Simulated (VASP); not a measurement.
VASP runs on ZnCu2SnS4 (space group I-4) share one base input (PBEsol GGA, plane waves, VASP's PBE PAW potentials (set 64)) and change the settings named in each case.

**INCAR**
```
ISIF = 2
ENCUT = 300   # plane-wave cut-off (eV)
SIGMA = 0.136
GGA = PS   # PBEsol
PREC = Accurate
ISMEAR = 1   # Methfessel-Paxton
LASPH = .TRUE.   # aspherical one-centre terms
LCHARG = .FALSE.
LMAXMIX = 4   # l cut-off of mixed one-centre charges
LREAL = .FALSE.
ALGO = Normal
LWAVE = .FALSE.
NELM = 100   # most electronic steps
SYSTEM = ZnCu2SnS4
EDIFF = 1E-6   # SCF stop (eV)
```

### POSCAR
```
ZnCu2SnS4
11.0183060
 -0.2499574799   0.2499574799   0.5000000000
  0.2499574799  -0.2499574799   0.5000000000
  0.2499574799   0.2499574799  -0.5000000000
Zn Cu Sn S
1 2 1 4
Cartesian
  0.0000000000   0.2499574799   0.2500000000
  0.0000000000   0.0000000000   0.0000000000
  0.2499574799   0.0000000000   0.2500000000
  0.0000000000   0.0000000000   0.5000000000
  0.1211043990   0.1176449875   0.1289900000
  0.1176449875   0.3788105607  -0.1289900000
  0.1288530809   0.1323124924   0.6289900000
  0.1323124924  -0.1288530809   0.3710100000
```

KPOINTS:
```
Automatic mesh
0
Gamma
5 5 5
0.5 0.5 0.5
```

POTCAR, in this order: Zn Cu Sn_d S (PBE.64 set). Program: vasp_std.

```tsv
change	E(σ→0) (eV/atom)	pressure (GPa)	largest force (eV/Å)	−TS (eV)
base run	-4.4526	-5.35	0.073	0.0021
LDAU = .TRUE., LDAUJ = 0 0 0 0, LDAUL = 2 -1 -1 -1, LDAUTYPE = 2, LDAUU = 2.0 0 0 0	-4.4301	-5.47	0.066	0.0021
KPOINTS 4×4×4 Γ-centred mesh	-4.4517	-5.27	0.073	0.0012
IVDW = 13	-4.6485	-6.73	0.073	0.0021
ENCUT = 600	-4.4554	-4.69	0.077	0.0021
AEXX = 0.25, GGA = PE, HFSCREEN = 0.2, ISYM = 3, LHFCALC = .TRUE., PRECFOCK = Fast, KPOINTS 2×2×2 Γ-centred mesh shifted by (0.5, 0.5, 0.5)	-4.8197	-3.48	0.579	0.0055
ISPIN = 2, another spin-polarised start	-4.4526	-5.40	0.073	0.0021
ISYM = 0	-4.4526	-5.35	0.073	0.0021
```
 Energies of different potentials or functionals have different zeros.

The structure comes from a computed database's ZnCu2SnS4 entry. The cell was not relaxed at this level, forces remain on its atoms, its lattice was scaled by up to 2.5 %.
